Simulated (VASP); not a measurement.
Output of a VASP run:

OUTCAR:
```
 ion  position               nearest neighbor table
   1  0.500  0.750  0.350-
   2  0.833  0.250  0.450-
   3  0.167  0.750  0.550-
   4  0.500  0.250  0.650-
  LATTYP: Found a simple orthorhombic cell.
 ALAT       =     5.3256885187
 B/A-ratio  =     1.6329932015
 C/A-ratio  =     4.7250455491
 Subroutine PRICEL returns:
 Original cell was already a primitive cell.
 Subroutine GETGRP returns: Found  4 space group operations
The static configuration has the point symmetry S_2 .
 The point group associated with its full space group is C_2h.
The dynamic configuration has the point symmetry S_2 .
 Subroutine INISYM returns: Found  4 space group operations
 Subroutine IBZKPT returns following result:
 Found      9 irreducible k-points:

 Following reciprocal coordinates:
            Coordinates               Weight
  0.000000  0.000000  0.000000      1.000000
  0.200000  0.000000  0.000000      2.000000
  0.400000  0.000000  0.000000      2.000000
  0.000000  0.250000  0.000000      2.000000
  0.200000  0.250000  0.000000      4.000000
  0.400000  0.250000  0.000000      4.000000
  0.000000  0.500000  0.000000      1.000000
  0.200000  0.500000  0.000000      2.000000
  0.400000  0.500000  0.000000      2.000000
   k-points           NKPTS =      9   k-points in BZ     NKDIM =      9   number of bands    NBANDS=     22
   number of dos      NEDOS =    301   number of ions     NIONS =      4
   total plane-waves  NPLWV = 169344
   dimension x,y,z NGX =    28 NGY =   48 NGZ =  126
   dimension x,y,z NGXF=    56 NGYF=   96 NGZF=  252
   ions per type =               4
   PREC   = normal    normal or accurate (medium, high low for compatibility)
   ISTART =      0    job   : 0-new  1-cont  2-samecut
   ICHARG =      2    charge: 1-file 2-atom 10-const
   ISPIN  =      1    spin polarized calculation?
   LNONCOLLINEAR =      F non collinear calculations
   LSORBIT =      F    spin-orbit coupling
   INIWAV =      1    electr: 0-lowe 1-rand  2-diag
   ENCUT  =  400.0 eV  29.40 Ry    5.42 a.u.   8.68 14.18 41.04*2*pi/ulx,y,z
   NELM   =    100;   NELMIN=  4; NELMDL= -5     # of ELM steps
   EDIFF  = 0.1E-04   stopping-criterion for ELM
   LREAL  =      F    real-space projection
   NLSPLINE    = F    spline interpolate recip. space projectors
   LMAXMIX     =    4 max onsite mixed and CHGCAR
   VOSKOWN=      0    Vosko Wilk Nusair interpolation
   EDIFFG = -.3E-01   stopping-criterion for IOM
   NSW    =     50    number of steps for IOM
   NBLOCK =      1;   KBLOCK =     50    inner block; outer block
   IBRION =      2    ionic relax: 0-MD 1-quasi-New 2-CG
   NFREE  =      1    steps in history (QN), initial steepest desc. (CG)
   ISIF   =      2    stress and relaxation
   ISYM   =      2    0-nonsym 1-usesym 2-fastsym
   TEIN   =    0.0    initial temperature
   TEBEG  =    0.0;   TEEND  =   0.0 temperature during run
   SMASS  =  -3.00    Nose mass-parameter (am)
   PSTRESS=    0.0 pullay stress
   NELECT =      36.0000    total number of electrons
   EFERMI =   0.00;   METHOD = LEGACY
   ISMEAR =     1;   SIGMA  =   0.10  broadening in eV -4-tet -1-fermi 0-gaus
   IALGO  =     38    algorithm
   LDIAG  =      T    sub-space diagonalisation (order eigenvalues)
   IMIX   =      4    mixing-type and parameters
     AMIX     =   0.40;   BMIX     =  1.00
     AMIX_MAG =   1.60;   BMIX_MAG =  1.00
     AMIN     =   0.10
   GGA     = PE    functional components
   VOSKOWN =     0    Vosko Wilk Nusair interpolation
   LHFCALC =     F    Hartree Fock is set to
   LHFONE  =     F    Hartree Fock one center treatment
   AEXX    =    0.0000 exact exchange contribution
   IVDW    =     0    specifies the selected vdW correction
   LEPSILON=     F    determine dielectric tensor
   LRPA    =     F    only Hartree local field effects (RPA)
  energy-cutoff  :      400.00
  volume of cell :     1165.51
...
```

OSZICAR:
```
...
DAV:   8    -0.296199027033E+01   -0.32793E-02   -0.58903E-02   456   0.737E-01    0.132E-01
DAV:   9    -0.295792960853E+01    0.40607E-02   -0.24385E-02   480   0.373E-01    0.707E-02
DAV:  10    -0.295891638522E+01   -0.98678E-03   -0.21745E-03   468   0.115E-01    0.410E-02
DAV:  11    -0.295928743129E+01   -0.37105E-03   -0.16886E-03   462   0.120E-01    0.219E-02
DAV:  12    -0.295952485269E+01   -0.23742E-03   -0.41799E-04   420   0.396E-02    0.135E-02
DAV:  13    -0.295968735145E+01   -0.16250E-03   -0.31018E-04   366   0.371E-02    0.911E-03
DAV:  14    -0.295971777513E+01   -0.30424E-04   -0.49060E-05   330   0.191E-02    0.561E-03
DAV:  15    -0.295975607411E+01   -0.38299E-04   -0.42052E-05   294   0.185E-02    0.319E-03
DAV:  16    -0.295977930678E+01   -0.23233E-04   -0.14346E-05   288   0.962E-03    0.187E-03
DAV:  17    -0.295979508759E+01   -0.15781E-04   -0.79103E-06   300   0.888E-03    0.140E-03
DAV:  18    -0.295980663642E+01   -0.11549E-04   -0.18032E-06   270   0.434E-03    0.116E-03
DAV:  19    -0.295981638815E+01   -0.97517E-05   -0.10758E-06   288   0.427E-03
   1 F= -.29598164E+01 E0= -.29562671E+01  d E =-.295982E+01
       N       E                     dE             d eps       ncg     rms          rms(c)
DAV:   1    -0.295996029013E+01   -0.15365E-03   -0.17236E-02   408   0.635E-01    0.125E-02
DAV:   2    -0.296000005403E+01   -0.39764E-04   -0.42249E-04   426   0.103E-01    0.611E-03
DAV:   3    -0.296000023758E+01   -0.18355E-06   -0.48511E-06   318   0.114E-02    0.432E-03
DAV:   4    -0.296000035711E+01   -0.11953E-06   -0.14454E-06   234   0.696E-03
   2 F= -.29600004E+01 E0= -.29564522E+01  d E =-.183969E-03
       N       E                     dE             d eps       ncg     rms          rms(c)
DAV:   1    -0.296018944819E+01   -0.18921E-03   -0.15458E-01   402   0.190E+00    0.368E-02
DAV:   2    -0.296053914721E+01   -0.34970E-03   -0.37858E-03   396   0.309E-01    0.186E-02
DAV:   3    -0.296053790888E+01    0.12383E-05   -0.47387E-05   480   0.346E-02    0.130E-02
DAV:   4    -0.296053466220E+01    0.32467E-05   -0.72001E-06   264   0.151E-02
   3 F= -.29605347E+01 E0= -.29569883E+01  d E =-.718274E-03
       N       E                     dE             d eps       ncg     rms          rms(c)
DAV:   1    -0.296021988994E+01    0.31802E-03   -0.61758E-01   402   0.380E+00    0.717E-02
DAV:   2    -0.296161267108E+01   -0.13928E-02   -0.15058E-02   396   0.617E-01    0.381E-02
DAV:   3    -0.296160679124E+01    0.58798E-05   -0.18832E-04   504   0.688E-02    0.266E-02
DAV:   4    -0.296159262394E+01    0.14167E-04   -0.29862E-05   486   0.298E-02    0.164E-02
DAV:   5    -0.296159016554E+01    0.24584E-05   -0.14505E-05   258   0.190E-02
   4 F= -.29615902E+01 E0= -.29580492E+01  d E =-.177378E-02
       N       E                     dE             d eps       ncg     rms          rms(c)
DAV:   1    -0.295812027405E+01    0.34723E-02   -0.24726E+00   402   0.760E+00    0.149E-01
DAV:   2    -0.296372178622E+01   -0.56015E-02   -0.60891E-02   396   0.124E+00    0.739E-02
DAV:   3    -0.296369958666E+01    0.22200E-04   -0.75996E-04   504   0.139E-01    0.514E-02
DAV:   4    -0.296364553846E+01    0.54048E-04   -0.11080E-04   498   0.572E-02    0.319E-02
DAV:   5    -0.296363504622E+01    0.10492E-04   -0.52113E-05   450   0.355E-02    0.164E-02
DAV:   6    -0.296363503090E+01    0.15323E-07   -0.12227E-05   228   0.187E-02
   5 F= -.29636350E+01 E0= -.29601077E+01  d E =-.381864E-02
```

File OUTCAR:
```
------------------------ aborting loop because EDIFF is reached ----------------------------------------
  FORCE on cell =-STRESS in cart. coord.  units (eV):
  Direction    XX          YY          ZZ          XY          YZ          ZX
  --------------------------------------------------------------------------------------
  Total       -0.1535520     -0.2542396     -0.1911152      0.0000000      0.0000000      0.0838739
  in kB       -0.2110806     -0.3494911     -0.2627169      0.0000000      0.0000000      0.1152975
  external PRESSURE =      -0.2744295 kB  Pullay stress =       0.0000000 kB
  volume of cell :     1165.51
      direct lattice vectors                 reciprocal lattice vectors
     5.325688519  0.000000000  0.000000000     0.187769149  0.000000000  0.000000000
     0.000000000  8.696813144  0.000000000     0.000000000  0.114984648  0.000000000
     0.000000000  0.000000000 25.164120831     0.000000000  0.000000000  0.039739119
 POSITION                                       TOTAL-FORCE (eV/Angst)
 -----------------------------------------------------------------------------------
      2.64127      6.52261      8.84539        -0.017636      0.000000      0.022756
      4.46434      2.17420     11.31858         0.022736      0.000000     -0.008786
      0.86135      6.52261     13.84555        -0.022736      0.000000      0.008786
      2.68442      2.17420     16.31873         0.017636     -0.000000     -0.022756
 -----------------------------------------------------------------------------------
    total drift:                               -0.000000      0.000000      0.000000
  FREE ENERGIE OF THE ION-ELECTRON SYSTEM (eV)
  ---------------------------------------------------
  free  energy   TOTEN  =        -2.9636350309 eV

  energy  without entropy=       -2.9530531258  energy(sigma->0) =       -2.96010773

 reached required accuracy - stopping structural energy minimisation
```
(Selected blocks of OUTCAR.)

POSCAR:
```
Cs(211) slab
1
    5.3256885187     0.0000000000    -0.0000000000
    0.0000000000     8.6968131441    -0.0000000000
    0.0000000000    -0.0000000000    25.1641208314
Cs
4
Direct
  0.5000000000   0.7500000000   0.3503490000
  0.8333330000   0.2500000000   0.4501160000
  0.1666670000   0.7500000000   0.5498840000
  0.5000000000   0.2500000000   0.6496510000
```

**Question.** Reconstruct the remaining input files.

**Answer.** This is not unique; one that fits is the input of the run itself, PBE GGA, plane waves, VASP's PBE PAW potentials (set 64).

**KPOINTS**
```
Automatic mesh
0
Gamma
5 4 1
0 0 0
```

INCAR:
```
# general
SYSTEM =Cs(211) slab
PREC   =Normal
ENCUT  =400
LREAL  =F
LASPH  =T

# electronic loop
EDIFF  =1E-5
NELM   =100
NELMIN =4
ALGO   =Normal
LMAXMIX=4

# smearing
ISMEAR =1
SIGMA  =0.1

# functional
GGA    =PE

# ions
IBRION =2
NSW    =50
ISIF   =2
EDIFFG =-0.03

# output
LWAVE  =T
LCHARG =F

# other
LDIPOL =T
IDIPOL =3
DIPOL  =0.5 0.5 0.5
```

POTCAR, in this order: Cs_sv (PBE.64 set). Program: vasp_std.

The cell is a thin slab with vacuum, built from Cs (bcc): (211) face.
